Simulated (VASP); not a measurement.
LaSb in VASP 6.6.1, relaxation

INCAR

```
PREC = Accurate
BMIX = 3
NELM = 70
LASPH = .TRUE.
ENCUT = 600
LREAL = .FALSE.
LWAVE = .FALSE.
GGA = PE
IBRION = 2
NBANDS = 15
EDIFFG = -5E-3
LCHARG = .FALSE.
NSW = 40
SIGMA = 0.02
ISIF = 3
EDIFF = 1E-7
ISMEAR = -1
```

KPOINTS

```
KPOINTS created by Atomic Simulation Environment
0
Gamma
6 6 6
0 0 0
```

POSCAR

```
La Sb
 1.0000000000000000
     0.0000000000000000    3.6107149999999999    3.6107149999999999
     3.6107149999999999    0.0000000000000000    3.6107149999999999
     3.6107149999999999    3.6107149999999999    0.0000000000000000
 La  Sb
   1   1
Cartesian
  0.0000000000000000  0.0000000000000000  0.0000000000000000
  3.6107149999999999  3.6107149999999999  3.6107149999999999
```

The recommended PBE PAW datasets give the neutral cell 16 valence electrons.

Command

```
mpirun -np 1 vasp_std
```

**Question.** How does this run end, and what does it give?

**Answer.** It converged. Results: relaxed cell vector lengths 4.631, 4.631, 4.631 Å; relaxed cell volume 70.24 Å³.

OSZICAR

```
N       E                     dE             d eps       ncg     rms          rms(c)
DAV:   1     0.139330311403E+03    0.13933E+03   -0.57072E+03   480   0.121E+03
DAV:   2     0.504332805156E+01   -0.13429E+03   -0.12552E+03   656   0.176E+02
DAV:   3    -0.101381940527E+02   -0.15182E+02   -0.14788E+02   715   0.995E+01
DAV:   4    -0.109149317181E+02   -0.77674E+00   -0.77517E+00   874   0.191E+01
DAV:   5    -0.109388721971E+02   -0.23940E-01   -0.23934E-01   608   0.303E+00    0.295E+00
DAV:   6    -0.108441729177E+02    0.94699E-01   -0.12790E-01   817   0.186E+00    0.212E+00
DAV:   7    -0.107656530501E+02    0.78520E-01   -0.84996E-01   798   0.414E+00    0.599E-01
DAV:   8    -0.107728240312E+02   -0.71710E-02   -0.27057E-02   744   0.107E+00    0.378E-01
DAV:   9    -0.107782474877E+02   -0.54235E-02   -0.42426E-03   714   0.536E-01    0.202E-01
DAV:  10    -0.107796091260E+02   -0.13616E-02   -0.23860E-03   580   0.239E-01    0.825E-02
...
DAV:   1    -0.115775429150E+02   -0.76226E-03   -0.19544E-02   670   0.123E+00    0.122E-01
DAV:   2    -0.115772798930E+02    0.26302E-03   -0.99253E-04   833   0.353E-01    0.934E-02
DAV:   3    -0.115768957515E+02    0.38414E-03   -0.19458E-03   835   0.460E-01    0.548E-02
DAV:   4    -0.115768836996E+02    0.12052E-04   -0.93581E-05   752   0.116E-01    0.316E-02
DAV:   5    -0.115768846909E+02   -0.99131E-06   -0.61113E-05   860   0.884E-02    0.747E-03
DAV:   6    -0.115768844302E+02    0.26073E-06   -0.34469E-06   791   0.140E-02    0.707E-03
DAV:   7    -0.115768822178E+02    0.22124E-05   -0.41188E-06   832   0.226E-02    0.349E-03
DAV:   8    -0.115768812508E+02    0.96698E-06   -0.14540E-06   893   0.126E-02    0.140E-03
DAV:   9    -0.115768813144E+02   -0.63513E-07   -0.13867E-07   544   0.434E-03
   6 F= -.11576881E+02 E0= -.11576857E+02  d E =-.291094E-03
```

Standard output (part)

```
POSCAR found type information on POSCAR LaSb
 POSCAR found :  2 types and       2 ions
 LDA part: xc-table for (Slater+PW92), standard interpolation
 POSCAR, INCAR and KPOINTS ok, starting setup
 WAVECAR not read
 entering main loop
 curvature:   0.00 expect dE= 0.000E+00 dE for cont linesearch  0.000E+00
 search vector abs. value=  0.170E+01
 bond charge predicted
 trial-energy change:   -0.719744  1 .order   -0.479533   -1.696526    0.737461
 bond charge predicted
 curvature:  -0.31 expect dE=-0.175E-04 dE for cont linesearch -0.175E-04
 ZBRENT: interpolating
 opt :   0.8098  next Energy=   -11.576880 (dE=-0.797E+00)
 bond charge predicted
 curvature:  -0.23 expect dE=-0.225E-03 dE for cont linesearch -0.225E-03
 ZBRENT: accuracy reached
 search vector abs. value=  0.963E-03
 bond charge predicted
 trial-energy change:   -0.000190  1 .order   -0.000177   -0.000927    0.000573
 bond charge predicted
 curvature:  -0.30 expect dE=-0.264E-06 dE for cont linesearch -0.264E-06
 search vector abs. value=  0.891E-06
 reached required accuracy - stopping structural energy minimisation
```

| ionic step | ΔE (meV/atom) | volume (Å³) | largest force (eV/Å) | pressure (GPa) | electronic steps |
| --- | --- | --- | --- | --- | --- |
| 1 | 0.0 | 94.15 | 0.000 | -8.24 | 20 |
| 2 | -359.9 | 64.86 | 0.000 | 5.20 | 15 |
| 3 | -398.5 | 70.31 | 0.000 | -0.06 | 14 |
| 4 | -398.3 | 69.88 | 0.000 | 0.26 | 11 |
| 5 | -398.4 | 70.44 | 0.000 | -0.16 | 14 |
| 6 | -398.5 | 70.24 | 0.000 | -0.01 | 9 |

 The volume moved far on the plane waves of the start cell, so a restart from CONTCAR is due.

On sound settings the PBE relaxation ends at 70.20 Å³.

The VASP run behind this (2 atoms in its input) needed 5 min on one MPI rank of Intel Xeon Platinum 8488C. The host was shared with other jobs, which can slow a run.
